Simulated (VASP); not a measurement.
OSZICAR of a VASP run on Al$_{2}$O$_{3}$ (space group R-3c):

**OSZICAR**
```
...
RMM:   6    -0.547759966716E+00   -0.15556E-02   -0.87022E-05  3949   0.525E-02    0.663E-03
RMM:   7    -0.548002553719E+00   -0.24259E-03   -0.29208E-05  4194   0.118E-02    0.347E-03
RMM:   8    -0.548099047796E+00   -0.96494E-04    0.65020E-06  4173   0.439E-03    0.456E-04
RMM:   9    -0.548100229495E+00   -0.11817E-05   -0.24569E-07  4201   0.112E-03    0.188E-04
RMM:  10    -0.548102211516E+00   -0.19820E-05    0.33874E-07  4192   0.631E-04    0.955E-05
RMM:  11    -0.548101658548E+00    0.55297E-06    0.43029E-07  3605   0.342E-04    0.105E-05
RMM:  12    -0.548101448217E+00    0.21033E-06    0.49664E-07  2808   0.269E-04    0.121E-05
RMM:  13    -0.548101470382E+00   -0.22166E-07    0.55260E-07  1981   0.241E-04    0.817E-06
 Linear response to external field, progress :
  Direction:   3
       N       E                     dE             d eps       ncg     rms          rms(c)
RMM:   1    -0.509228817438E+00   -0.50923E+00   -0.12971E+00  1939   0.307E+00
RMM:   2    -0.507578457238E+00    0.16504E-02   -0.99583E-03  1933   0.459E-01    0.114E+00
RMM:   3    -0.504069932498E+00    0.35085E-02   -0.69461E-03  1965   0.492E-01    0.691E-01
RMM:   4    -0.535392666597E+00   -0.31323E-01   -0.12336E-02  2003   0.656E-01    0.764E-02
RMM:   5    -0.538414781645E+00   -0.30221E-02   -0.18239E-04  1916   0.868E-02    0.112E-02
RMM:   6    -0.538906863984E+00   -0.49208E-03   -0.52585E-06  2013   0.160E-02    0.494E-03
RMM:   7    -0.539078774568E+00   -0.17191E-03   -0.10588E-06  2007   0.681E-03    0.533E-04
RMM:   8    -0.539091347277E+00   -0.12573E-04   -0.83969E-08  2003   0.842E-04    0.233E-04
RMM:   9    -0.539093525795E+00   -0.21785E-05   -0.65292E-08  2018   0.539E-04    0.416E-05
RMM:  10    -0.539092611463E+00    0.91433E-06   -0.48431E-08  1412   0.225E-04    0.180E-05
RMM:  11    -0.539092961921E+00   -0.35046E-06    0.72977E-08  1147   0.203E-04    0.224E-06
 Linear response DOF=           5
 Linear response progress:
  Degree of freedom:   1/  5
       N       E                     dE             d eps       ncg     rms          rms(c)
RMM:   1    -0.163093492343E-01   -0.16309E-01    0.85667E-03 11188   0.116E+00
RMM:   2    -0.892188934122E-02    0.73875E-02   -0.25181E-03  6538   0.315E-01    0.892E-02
RMM:   3    -0.875383397222E-02    0.16806E-03   -0.13873E-04  6630   0.802E-02    0.480E-02
RMM:   4    -0.872068727168E-02    0.33147E-04   -0.68382E-05  6638   0.499E-02    0.151E-02
RMM:   5    -0.872189767394E-02   -0.12104E-05   -0.48339E-07  6695   0.173E-02    0.440E-03
RMM:   6    -0.871526614315E-02    0.66315E-05    0.21549E-05  6735   0.616E-03    0.138E-03
RMM:   7    -0.871279529316E-02    0.24708E-05   -0.98922E-07  6745   0.236E-03    0.491E-04
RMM:   8    -0.871276852348E-02    0.26770E-07   -0.10329E-07  6742   0.843E-04    0.178E-04
RMM:   9    -0.871248565907E-02    0.28286E-06    0.83056E-07  6775   0.366E-04    0.423E-05
RMM:  10    -0.871255928234E-02   -0.73623E-07    0.20391E-07  6791   0.957E-05    0.332E-05
RMM:  11    -0.871257654345E-02   -0.17261E-07    0.37149E-07  6798   0.625E-05    0.314E-06
RMM:  12    -0.871257804562E-02   -0.15022E-08    0.40028E-07  7052   0.261E-05    0.125E-06
RMM:  13    -0.871258666751E-02   -0.86219E-08    0.22169E-07  7321   0.193E-05    0.627E-07
RMM:  14    -0.871258632780E-02    0.33972E-09    0.22935E-07  7019   0.176E-05    0.179E-07
RMM:  15    -0.871258689973E-02   -0.57193E-09    0.20031E-07  6362   0.172E-05    0.918E-08
 Linear response progress:
  Degree of freedom:   2/  5
       N       E                     dE             d eps       ncg     rms          rms(c)
RMM:   1    -0.191296585489E-01   -0.19130E-01   -0.21153E-02  4098   0.114E+00
RMM:   2    -0.886605727409E-02    0.10264E-01   -0.35674E-03  2402   0.314E-01    0.774E-02
RMM:   3    -0.855349090797E-02    0.31257E-03   -0.29644E-04  2435   0.660E-02    0.479E-02
RMM:   4    -0.844477171007E-02    0.10872E-03   -0.31794E-04  2413   0.742E-02    0.877E-03
RMM:   5    -0.842838604284E-02    0.16386E-04   -0.70125E-05  2429   0.127E-02    0.507E-03
RMM:   6    -0.841328692302E-02    0.15099E-04   -0.80335E-06  2442   0.734E-03    0.149E-03
RMM:   7    -0.841000319355E-02    0.32837E-05   -0.38305E-06  2445   0.219E-03    0.591E-04
RMM:   8    -0.840955322205E-02    0.44997E-06    0.30862E-06  2439   0.777E-04    0.903E-05
RMM:   9    -0.840992084269E-02   -0.36762E-06    0.94302E-07  2474   0.167E-04    0.376E-05
RMM:  10    -0.840998151419E-02   -0.60672E-07    0.85375E-07  2401   0.963E-05    0.100E-05
RMM:  11    -0.841000211457E-02   -0.20600E-07    0.59821E-07  2478   0.318E-05    0.404E-06
RMM:  12    -0.841002412379E-02   -0.22009E-07    0.27141E-07  2483   0.272E-05    0.231E-06
RMM:  13    -0.841004655346E-02   -0.22430E-07    0.81790E-08  2474   0.215E-05    0.505E-07
RMM:  14    -0.841004453526E-02    0.20182E-08    0.85708E-08  1962   0.189E-05    0.216E-07
 Linear response progress:
  Degree of freedom:   3/  5
       N       E                     dE             d eps       ncg     rms          rms(c)
RMM:   1    -0.372903844158E+00   -0.37290E+00    0.43577E-01  4401   0.337E+00
RMM:   2    -0.370636708720E+00    0.22671E-02   -0.93802E-03  4023   0.455E-01    0.179E-01
RMM:   3    -0.372007181967E+00   -0.13705E-02   -0.14447E-03  3546   0.192E-01    0.898E-02
RMM:   4    -0.374318047475E+00   -0.23109E-02   -0.13956E-03  3764   0.176E-01    0.209E-02
RMM:   5    -0.374307902208E+00    0.10145E-04   -0.60537E-05  4174   0.389E-02    0.598E-03
RMM:   6    -0.374421955787E+00   -0.11405E-03   -0.49872E-06  4203   0.948E-03    0.252E-03
RMM:   7    -0.374404552405E+00    0.17403E-04    0.13104E-06  4189   0.385E-03    0.987E-04
RMM:   8    -0.374414532781E+00   -0.99804E-05   -0.21803E-07  4193   0.115E-03    0.236E-04
RMM:   9    -0.374413603917E+00    0.92886E-06    0.14161E-07  4215   0.355E-04    0.107E-04
RMM:  10    -0.374413647865E+00   -0.43948E-07   -0.20512E-08  4195   0.266E-04    0.393E-05
RMM:  11    -0.374413647423E+00    0.44174E-09   -0.24342E-07  4235   0.185E-04    0.107E-05
RMM:  12    -0.374413658823E+00   -0.11400E-07   -0.29988E-07  4294   0.141E-04    0.328E-06
RMM:  13    -0.374413688020E+00   -0.29197E-07   -0.17640E-07  4350   0.131E-04    0.179E-06
RMM:  14    -0.374413679224E+00    0.87965E-08   -0.12597E-07  4326   0.128E-04    0.435E-07
RMM:  15    -0.374413681758E+00   -0.25345E-08   -0.71568E-08  4021   0.126E-04    0.183E-07
 Linear response progress:
  Degree of freedom:   4/  5
       N       E                     dE             d eps       ncg     rms          rms(c)
RMM:   1    -0.372505451086E+00   -0.37251E+00    0.41391E-01  7239   0.333E+00
RMM:   2    -0.370667618968E+00    0.18378E-02   -0.83164E-03  6401   0.427E-01    0.175E-01
RMM:   3    -0.372042919851E+00   -0.13753E-02   -0.12793E-03  5622   0.183E-01    0.887E-02
RMM:   4    -0.374362688990E+00   -0.23198E-02   -0.13661E-03  6069   0.175E-01    0.196E-02
RMM:   5    -0.374292253065E+00    0.70436E-04   -0.63529E-05  6721   0.389E-02    0.507E-03
RMM:   6    -0.374416817772E+00   -0.12456E-03   -0.18516E-05  6758   0.967E-03    0.227E-03
RMM:   7    -0.374402974246E+00    0.13844E-04   -0.65734E-06  6783   0.289E-03    0.100E-03
RMM:   8    -0.374411571497E+00   -0.85973E-05   -0.19011E-06  6771   0.909E-04    0.199E-04
RMM:   9    -0.374411554356E+00    0.17141E-07   -0.89029E-07  6831   0.277E-04    0.877E-05
RMM:  10    -0.374411522580E+00    0.31777E-07   -0.14552E-07  6777   0.168E-04    0.233E-05
RMM:  11    -0.374411502745E+00    0.19835E-07   -0.22959E-07  6824   0.105E-04    0.765E-06
RMM:  12    -0.374411537678E+00   -0.34933E-07   -0.27399E-07  6965   0.844E-05    0.245E-06
RMM:  13    -0.374411549310E+00   -0.11632E-07   -0.20855E-07  7056   0.783E-05    0.742E-07
RMM:  14    -0.374411545420E+00    0.38893E-08   -0.45668E-08  6688   0.754E-05    0.377E-07
 Linear response progress:
  Degree of freedom:   5/  5
       N       E                     dE             d eps       ncg     rms          rms(c)
RMM:   1    -0.372921342424E+00   -0.37292E+00    0.41499E-01  7201   0.332E+00
RMM:   2    -0.371428871878E+00    0.14925E-02   -0.96450E-03  6520   0.440E-01    0.173E-01
RMM:   3    -0.372861636829E+00   -0.14328E-02   -0.13058E-03  5653   0.185E-01    0.868E-02
RMM:   4    -0.375164488111E+00   -0.23029E-02   -0.13355E-03  6124   0.169E-01    0.207E-02
RMM:   5    -0.375143829597E+00    0.20659E-04   -0.73457E-05  6682   0.430E-02    0.606E-03
RMM:   6    -0.375287099865E+00   -0.14327E-03    0.24676E-05  6753   0.120E-02    0.184E-03
RMM:   7    -0.375296125281E+00   -0.90254E-05    0.39401E-05  6781   0.306E-03    0.472E-04
RMM:   8    -0.375298719565E+00   -0.25943E-05    0.74090E-06  6774   0.732E-04    0.262E-04
RMM:   9    -0.375298253117E+00    0.46645E-06    0.25456E-06  6792   0.354E-04    0.514E-05
RMM:  10    -0.375298561210E+00   -0.30809E-06    0.89258E-07  6773   0.183E-04    0.182E-05
RMM:  11    -0.375298432344E+00    0.12887E-06    0.46774E-07  6855   0.101E-04    0.848E-06
RMM:  12    -0.375298489201E+00   -0.56857E-07    0.51929E-08  7001   0.808E-05    0.252E-06
RMM:  13    -0.375298495567E+00   -0.63660E-08   -0.60257E-08  6917   0.771E-05    0.108E-06
 Linear response finished
```

Question: Which electronic solver shows in the log?

Answer: It is RMM-DIIS, here in the linear-response loops for the fields and the ionic displacements. These lines don't tell the ground state's solver: the INCAR had ALGO = Normal, which is blocked Davidson.

Question: Did the linear-response loops shown here converge?

Answer: By the program's own criteria, yes: each loop ended far below NELM = 100 steps, and the log closes with "Linear response finished". The last dE of the two field loops shown is still above EDIFF = 1E-8, while those of the ionic displacements are below it (PBE GGA, plane waves, VASP's PBE PAW potentials (set 64)).

The structure comes from a computed database's Al2O3 entry; how it stands against other phases isn't given here. The cell was scaled and not relaxed: it is compressed, with a printed pressure of about 8 GPa, which is too low because the Pulay stress at the 400 eV cutoff isn't corrected for. The run is one of a series of settings (EDIFF = 1E-8, IBRION = 8, LEPSILON = .TRUE., NSW = 1 against the base run), some of them coarse on purpose.
